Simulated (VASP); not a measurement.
All values below come from TPSS meta-GGA, VASP's PBE PAW potentials (set 64) (plane waves; VASP). For the first row: Numerical set-up: 520 eV cut-off, 7×7×7 Γ-centred mesh, Gaussian smearing of 0.050 eV, potentials Sr_sv Te.

```json
[
 {"system": "SrTe (rock salt)", "energy (eV/atom)": "-12.5416"},
 {"system": "Sr atom", "energy (eV/atom)": "-8.5522"},
 {"system": "Te atom", "energy (eV/atom)": "-8.7726"}
]
```

Atoms are spin-polarised in a large box without symmetry, with the spin fixed by Hund's rule, and may not be in the lowest state of each functional; no zero-point energy is added.  Spin-orbit coupling is left out, which shifts such energies by up to tenths of an eV for the heavy elements here.

Q: What is the cohesive energy per atom of SrTe?

A: The references average (1×(-8.5522) + 1×(-8.7726))/2 = -8.6624 eV, so the cohesive energy is -8.6624 − (-12.5416) = 3.879 eV/atom.
